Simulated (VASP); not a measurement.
# SiF₂: convergence, self-consistent run

SiF₂, molecule in box, 3 atoms in the cell. AM05; PAW potentials F, Si (PBE set). VASP 6.6.1.

Wanted: energy within 1 meV/atom.

What the run is for: comparing ways to reach the ground state; Accuracy asked: standard.

POSCAR:
```
SiF2
1.0
   11.0000000000      0.0000000000      0.0000000000
    0.0000000000     12.0000000000      0.0000000000
    0.0000000000      0.0000000000     10.0000000000
F Si
2 1
Direct
    0.5238590900      0.6037166700      0.5313750000
    0.5477045500      0.3997833300      0.5185050000
    0.4546590900      0.4959500000      0.4754250000
```

## Way to the ground state (with a PBE run first, the time holds both)

| Way to the ground state (with a PBE run first, the time holds both) | Energy less reference (meV/atom) | Time (s) |
|---|---|---|
| plain run (ALGO Normal) | crashed | 147 |
| PBE orbitals, then all bands at once (ALGO All, ISEARCH 1) | 0.0 | 477 |
| PBE orbitals, then ALGO Normal | crashed | 259 |
| ALGO Fast | no result | 612 |
| all bands at once from scratch | 0.0 | 671 |
| PBE orbitals, then damped steps (TIME 0.2) | 0.0 | 393 |
| PBE orbitals, then damped steps (TIME 0.5) | 0.0 | 298 |
| linear mixing | crashed | 146 |
| slow linear mixing | crashed | 189 |
| more empty bands | crashed | 236 |

Chosen: PBE orbitals, then damped steps (TIME 0.5), the fastest of those that stay within the tolerance.

VASP's message at the runs that stop: ERROR FEXCP: supplied Exchange-correletion table is too small, maximal index : 3848.

VASP's message at the runs that stop: ERROR FEXCP: supplied Exchange-correletion table is too small, maximal index : 4523.

## The input

INCAR.step1:
```
SYSTEM = SiF2
ALGO = Normal
EDIFF = 1E-5
EFERMI = MIDGAP
ENCUT = 520
GGA = PE
GGA_COMPAT = .False.
ISIF = 0
ISMEAR = 0
LASPH = .True.
LCHARG = .True.
LREAL = .False.
LWAVE = .True.
NELM = 100
NELMDL = -8
PREC = Accurate
SIGMA = 0.03
```

INCAR.step2:
```
SYSTEM = SiF2
ALGO = Damped
EDIFF = 1E-6
EFERMI = MIDGAP
ENCUT = 520
GGA = AM
GGA_COMPAT = .False.
ISIF = 0
ISMEAR = 0
ISTART = 1
LASPH = .True.
LCHARG = .False.
LREAL = .False.
LWAVE = .False.
NELM = 100
NELMDL = -8
PREC = Accurate
SIGMA = 0.03
TIME = 0.5
```

KPOINTS:
```
k-points
0
Gamma
  1 1 1
```

Commands (each step's output is kept before the next begins):
```
cat potpaw_PBE.64/F/POTCAR potpaw_PBE.64/Si/POTCAR > POTCAR
cp INCAR.step1 INCAR
mpirun -np 1 vasp_gam > vasp.out
cp INCAR.step2 INCAR
mpirun -np 1 vasp_gam > vasp.out
```

The chosen input took VASP 6.6.1 298 s on 1 core (Intel Xeon Platinum 8488C (Sapphire Rapids)), a shared host.
